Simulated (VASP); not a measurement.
Method: PBE GGA, VASP's PBE PAW potentials (set 64) (plane waves; VASP).

VASP input:

POSCAR:
```
Si in layer 2 of a Ge(100) film
1
    8.1458700000     0.0000000000     0.0000000000
    0.0000000000     8.1458700000     0.0000000000
    0.0000000000     0.0000000000    31.3220000000
Ge Si H
43 1 16
Direct
  0.0000821222   0.9999701486   0.2707530042
  0.2499464031   0.9999752701   0.3158148135
  0.2499568427   0.2502485552   0.3617468410
  0.9994952913   0.2502372011   0.4076401223
  0.9998567113   0.9999198872   0.4537667952
  0.2499796012   0.9999738997   0.4999405254
  0.2499894330   0.2499525080   0.5462678581
  0.0010570751   0.2487689423   0.5927074847
  0.0049437898   0.0001507237   0.6393752031
  0.2500014713   0.2463208375   0.7283504354
  0.9999946665   0.5000341735   0.2707423528
  0.2499565497   0.4999447429   0.3157012015
  0.2499666142   0.7496786735   0.3617180958
  0.9995512871   0.7497028309   0.4076228202
  0.9993201502   0.4999677876   0.4539922170
  0.2500518307   0.5000264814   0.4999404686
  0.2499448886   0.7500168303   0.5462748976
  0.0010606398   0.7511497961   0.5927251385
  0.0000699489   0.4999490099   0.6382395417
  0.2500589304   0.5006054096   0.6841704981
  0.2501709552   0.7549328217   0.7283227992
  0.4998286053   0.9999701351   0.2707572049
  0.7499692879   0.9999847442   0.3156355117
  0.7499563285   0.2498967220   0.3615357673
  0.5004281067   0.2503987824   0.4076657037
  0.5001250040   0.0001256583   0.4537831699
  0.7500565091   0.9999589287   0.5001373458
  0.7499091822   0.2483952330   0.5468518021
  0.4989337836   0.2488377892   0.5927287861
  0.4964275227   0.0000812849   0.6394122394
  0.7512451589   0.9999287769   0.6846052300
  0.7501545389   0.2506226309   0.7293150021
  0.4999339389   0.5000313239   0.2707412840
  0.7499841920   0.4999378337   0.3156458702
  0.7499560772   0.7499852732   0.3615304002
  0.5003884286   0.7496547127   0.4076482249
  0.5008617191   0.5000267538   0.4539991584
  0.7501738233   0.5000351375   0.5008813218
  0.7498734249   0.7516865251   0.5468552531
  0.4988631926   0.7511644302   0.5927660350
  0.5000006159   0.5000391948   0.6382746225
  0.7500589208   0.4997312390   0.6840974269
  0.7503779960   0.7491402393   0.7292061710
  0.2505521038   0.0005901643   0.6843667129
  0.0000357880   0.1506536450   0.2404810973
  0.0000417961   0.8493098755   0.2404806249
  0.4002466697   0.2473107036   0.7587974655
  0.0994306282   0.2467517642   0.7587191416
  0.9999978062   0.6506416828   0.2404772755
  0.9999983662   0.3493123198   0.2404747198
  0.4004466346   0.7532311295   0.7587525598
  0.0998376107   0.7537938835   0.7586769459
  0.4999465511   0.1506511564   0.2404820320
  0.4999403701   0.8493120195   0.2404814431
  0.9002781987   0.2508109334   0.7596406729
  0.5995875350   0.2503676259   0.7595460963
  0.4999856022   0.6506452439   0.2404765610
  0.4999859435   0.3493096508   0.2404738709
  0.9004592890   0.7490819245   0.7595902579
  0.5999505474   0.7495213979   0.7594728779
```

**INCAR**
```
SYSTEM = Si in layer 2 of a Ge(100) film
PREC = Normal
ENCUT = 450
EDIFF = 1E-6
NELM = 100
ALGO = Normal
LREAL = Auto
LASPH = .TRUE.
ISMEAR = 0
SIGMA = 0.05
GGA = PE
LMAXMIX = 4
LWAVE = .FALSE.
LCHARG = .FALSE.
NELMIN = 4
LDIPOL = .TRUE.
IDIPOL = 3
DIPOL = 0.5 0.5 0.5
SYMPREC = 1E-4
LVHAR = .TRUE.
LORBIT = 11
```

### KPOINTS
```
Regular mesh
0
gamma
 3 3 1
0 0 0
```

POTCAR, in this order: Ge Si H (PBE.64 set). Program: vasp_std. Read from the step before: WAVECAR.

The run wrote:

**OUTCAR**
```
 ion  position               nearest neighbor table
   1  0.000  1.000  0.271-  46 1.55  45 1.55  23 2.48   2 2.48
   2  0.250  1.000  0.316-   1 2.48  22 2.48  13 2.49   3 2.50
   3  0.250  0.250  0.362-  12 2.49   2 2.50   4 2.50  25 2.50
   4  0.999  0.250  0.408-  24 2.49   3 2.50   5 2.50  15 2.50
   5  1.000  1.000  0.454-   6 2.50  14 2.50   4 2.50  27 2.50
   6  0.250  1.000  0.500-  26 2.50   5 2.50  17 2.50   7 2.50
   7  0.250  0.250  0.546-   8 2.50  29 2.50   6 2.50  16 2.50
   8  0.001  0.249  0.593-  19 2.49   7 2.50   9 2.50  28 2.50
   9  0.005  0.000  0.639-  44 2.45   8 2.50  18 2.50  31 2.51
  10  0.250  0.246  0.728-  47 1.55  48 1.55  44 2.43  20 2.49
  11  1.000  0.500  0.271-  49 1.55  50 1.55  34 2.48  12 2.48
  12  0.250  0.500  0.316-  11 2.48  33 2.48  13 2.49   3 2.49
  13  0.250  0.750  0.362-  12 2.49   2 2.49  14 2.50  36 2.50
  14  1.000  0.750  0.408-  35 2.49  13 2.50   5 2.50  15 2.50
  15  0.999  0.500  0.454-  16 2.50   4 2.50  14 2.50  38 2.51
  16  0.250  0.500  0.500-  15 2.50  37 2.50  17 2.50   7 2.50
  17  0.250  0.750  0.546-  18 2.50  40 2.50   6 2.50  16 2.50
  18  0.001  0.751  0.593-  19 2.49  17 2.50   9 2.50  39 2.50
  19  0.000  0.500  0.638-  42 2.49  20 2.49  18 2.49   8 2.49
  20  0.250  0.501  0.684-  21 2.49  10 2.49  41 2.49  19 2.49
  21  0.250  0.755  0.728-  52 1.55  51 1.55  44 2.43  20 2.49
  22  0.500  1.000  0.271-  54 1.55  53 1.55  23 2.48   2 2.48
  23  0.750  1.000  0.316-   1 2.48  22 2.48  24 2.49  35 2.49
  24  0.750  0.250  0.362-  23 2.49  34 2.49   4 2.49  25 2.49
  25  0.500  0.250  0.408-  24 2.49   3 2.50  37 2.50  26 2.50
  26  0.500  0.000  0.454-   6 2.50  25 2.50  36 2.50  27 2.50
  27  0.750  1.000  0.500-  39 2.50  28 2.50   5 2.50  26 2.50
  28  0.750  0.248  0.547-  27 2.50  29 2.50   8 2.50  38 2.51
  29  0.499  0.249  0.593-  41 2.49   7 2.50  28 2.50  30 2.50
  30  0.496  0.000  0.639-  44 2.45  29 2.50  40 2.50  31 2.51
  31  0.751  1.000  0.685-  43 2.47  32 2.48   9 2.51  30 2.51
  32  0.750  0.251  0.729-  55 1.55  56 1.55  42 2.47  31 2.48
  33  0.500  0.500  0.271-  57 1.55  58 1.55  34 2.48  12 2.48
  34  0.750  0.500  0.316-  11 2.48  33 2.48  35 2.49  24 2.49
  35  0.750  0.750  0.362-  23 2.49  34 2.49  14 2.49  36 2.49
  36  0.500  0.750  0.408-  35 2.49  13 2.50  37 2.50  26 2.50
  37  0.501  0.500  0.454-  25 2.50  36 2.50  16 2.50  38 2.51
  38  0.750  0.500  0.501-  28 2.51  39 2.51  15 2.51  37 2.51
  39  0.750  0.752  0.547-  27 2.50  40 2.50  18 2.50  38 2.51
...
```

File OSZICAR:
```
       N       E                     dE             d eps       ncg     rms          rms(c)
DAV:   1    -0.247322842018E+03   -0.24732E+03   -0.30222E-06  1300   0.184E-02    0.262E-03
DAV:   2    -0.247322839827E+03    0.21912E-05   -0.45209E-06  1284   0.262E-02    0.187E-03
DAV:   3    -0.247322838969E+03    0.85803E-06   -0.44189E-07  1124   0.947E-03    0.458E-04
DAV:   4    -0.247322839039E+03   -0.69981E-07   -0.72796E-07   932   0.175E-03
   1 F= -.24732284E+03 E0= -.24732284E+03  d E =-.245936E-10
```

File OUTCAR:
```
------------------------ aborting loop because EDIFF is reached ----------------------------------------
  FORCE on cell =-STRESS in cart. coord.  units (eV):
  Direction    XX          YY          ZZ          XY          YZ          ZX
  --------------------------------------------------------------------------------------
  Total        9.2832328      9.2641068     -2.4138442     -0.0147169     -0.0760896     -0.1047447
  in kB        7.1562481      7.1415042     -1.8607815     -0.0113450     -0.0586558     -0.0807455
  external PRESSURE =       4.1456569 kB  Pullay stress =       0.0000000 kB
  volume of cell :     2078.38
      direct lattice vectors                 reciprocal lattice vectors
     8.145870000  0.000000000  0.000000000     0.122761596  0.000000000  0.000000000
     0.000000000  8.145870000  0.000000000     0.000000000  0.122761596  0.000000000
     0.000000000  0.000000000 31.322000000     0.000000000  0.000000000  0.031926441
 POSITION                                       TOTAL-FORCE (eV/Angst)
 -----------------------------------------------------------------------------------
      0.00067      8.14563      8.48053         0.006724      0.001042      0.005485
      2.03603      8.14567      9.89195         0.001743      0.007038      0.020763
      2.03612      2.03849     11.33063         0.000127     -0.005032      0.020389
      8.14176      2.03840     12.76810        -0.008777     -0.011900      0.008187
      8.14470      8.14522     14.21288         0.015926      0.032129     -0.000802
      2.03630      8.14566     15.65914         0.000159      0.000158      0.008927
      2.03638      2.03608     17.11020        -0.000450     -0.003832     -0.007056
      0.00861      2.02644     18.56478         0.001683      0.016091      0.006701
      0.04027      0.00123     20.02651        -0.006651     -0.007189      0.001011
      2.03648      2.00650     22.81339        -0.004350      0.013341      0.008221
      8.14583      4.07321      8.48019         0.001036     -0.009843     -0.001428
      2.03611      4.07248      9.88839        -0.001354     -0.002265      0.008734
      2.03620      6.10679     11.32973         0.000650      0.001919      0.019410
      8.14221      6.10698     12.76756        -0.008934      0.004958      0.004718
      8.14033      4.07267     14.21994         0.003324      0.007489     -0.019808
      2.03689      4.07315     15.65914         0.005137     -0.002292      0.012923
      2.03602      6.10954     17.11042         0.001093      0.003387     -0.002832
      0.00864      6.11877     18.56534        -0.003093     -0.005953      0.008447
      0.00057      4.07252     19.99094         0.015935     -0.001501      0.000124
      2.03695      4.07787     21.42959        -0.004944      0.006043      0.024957
      2.03786      6.14958     22.81253         0.021491     -0.012962     -0.020653
      4.07154      8.14563      8.48066        -0.010203      0.000806      0.005464
      6.10915      8.14575      9.88634        -0.001566     -0.001844      0.005959
      6.10905      2.03563     11.32402        -0.003616      0.004009      0.006586
      4.07642      2.03972     12.76891         0.005594     -0.012965      0.001565
      4.07395      0.00102     14.21340        -0.013474     -0.045661     -0.006807
      6.10986      8.14554     15.66530        -0.003810      0.003424     -0.005041
      6.10866      2.02340     17.12849         0.001038     -0.010002     -0.007850
      4.06425      2.02700     18.56545        -0.002014      0.010948      0.010590
      4.04383      0.00066     20.02767         0.026572      0.004441      0.011546
      6.11955      8.14529     21.44321        -0.006444      0.004120     -0.017471
      6.11066      2.04154     22.84360        -0.018314     -0.007566     -0.057917
      4.07240      4.07319      8.48016        -0.002947     -0.009446     -0.000204
      6.10927      4.07243      9.88666        -0.002362      0.004002      0.005893
      6.10904      6.10928     11.32386        -0.003408     -0.005230      0.005844
      4.07610      6.10659     12.76836         0.006085      0.021017      0.004975
      4.07995      4.07315     14.22016        -0.007086      0.000058      0.000797
      6.11082      4.07322     15.68860         0.001165      0.001514      0.012347
      6.10837      6.12314     17.12860        -0.000125     -0.005187     -0.002281
      4.06367      6.11889     18.56662         0.001697     -0.003268     -0.005347
      4.07294      4.07325     19.99204        -0.020834     -0.019801     -0.008830
      6.10988      4.07075     21.42730         0.005862      0.008198     -0.008864
      6.11248      6.10240     22.84020         0.001326      0.000341     -0.034801
      2.04096      0.00481     21.43573         0.008921      0.006389     -0.021634
      0.00029      1.22721      7.53235         0.001899     -0.005209      0.003911
      0.00034      6.91837      7.53233         0.001743      0.004008      0.002918
      3.26036      2.01456     23.76705        -0.015799     -0.014774     -0.018945
      0.80995      2.01001     23.76460         0.023887     -0.013733     -0.026249
      8.14585      5.30004      7.53223         0.000424      0.001181     -0.002425
      8.14586      2.84545      7.53215         0.000498      0.007898      0.004017
      3.26199      6.13572     23.76565        -0.013633      0.018524     -0.020208
      0.81326      6.14031     23.76328         0.001692      0.017296     -0.009870
      4.07250      1.22718      7.53238        -0.002663     -0.005663      0.004312
      4.07245      6.91839      7.53236        -0.002530      0.004513      0.003293
      7.33355      2.04307     23.79347         0.026037      0.012646      0.023029
      4.88416      2.03946     23.79050        -0.015299      0.007256      0.009137
      4.07282      5.30007      7.53221        -0.001241      0.000803     -0.002064
      4.07282      2.84543      7.53212        -0.001300      0.007818      0.004033
      7.33502      6.10192     23.79189         0.017714     -0.013646      0.012838
      4.88712      6.10550     23.78821        -0.019962     -0.008040      0.011334
 -----------------------------------------------------------------------------------
    total drift:                                0.011256      0.003280     -0.052839
  FREE ENERGIE OF THE ION-ELECTRON SYSTEM (eV)
  ---------------------------------------------------
  free  energy   TOTEN  =      -247.3228390388 eV

  energy  without entropy=     -247.3228390388  energy(sigma->0) =     -247.32283904

 total charge

# of ion       s       p       d       tot
------------------------------------------
    1        1.102   1.367   0.081   2.550
    2        1.120   1.237   0.053   2.411
    3        1.127   1.214   0.055   2.396
    4        1.130   1.210   0.054   2.395
    5        1.132   1.207   0.054   2.392
    6        1.132   1.206   0.054   2.393
    7        1.132   1.208   0.054   2.394
    8        1.130   1.210   0.054   2.395
    9        1.123   1.225   0.055   2.403
   10        1.098   1.378   0.081   2.557
   11        1.102   1.368   0.081   2.551
   12        1.120   1.239   0.054   2.413
   13        1.127   1.214   0.055   2.396
   14        1.130   1.210   0.054   2.395
   15        1.132   1.205   0.054   2.391
   16        1.132   1.206   0.054   2.392
   17        1.132   1.208   0.054   2.394
   18        1.130   1.210   0.054   2.394
   19        1.127   1.216   0.055   2.398
   20        1.121   1.231   0.052   2.404
   21        1.098   1.379   0.082   2.559
   22        1.102   1.367   0.081   2.550
   23        1.120   1.240   0.054   2.413
   24        1.127   1.216   0.055   2.398
...
```
(Selected blocks of OUTCAR.)

This is a static run at fixed atoms. Its electronic loop converged, but the geometry is not fully relaxed: forces of up to 0.06 eV/Å remain.

The cell is a thin slab with vacuum, built from Ge (diamond).
